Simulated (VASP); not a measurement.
```
CELL_PARAMETERS angstrom
      3.74608     0.00000     0.00000
      0.00000     3.74608     0.00000
      0.00000     0.00000     3.74608
ATOMIC_POSITIONS crystal
  Cu 0.00000 0.50000 0.50000
  Cu 0.50000 0.00000 0.50000
  Cu 0.50000 0.50000 0.00000
  Au 0.00000 0.00000 0.00000
```

The numbers are results of SCAN meta-GGA, VASP's PBE PAW potentials (set 64) (plane waves; VASP), not measurements. Settings: 520 eV cut-off, 8×8×8 Γ-centred mesh, first-order Methfessel-Paxton smearing of 0.10 eV, potentials Cu Au.

### Question
Give the stress tensor in GPa (positive for a compressed cell).

### Answer

```
-3.97   0.00   0.00
 0.00  -3.97   0.00
 0.00   0.00  -3.97
```
The pressure is its mean diagonal, -3.97 GPa.

The compound is Cu3Au in the L1_2 structure. This cell is one point of a volume scan, at 1.03 of the reference volume.
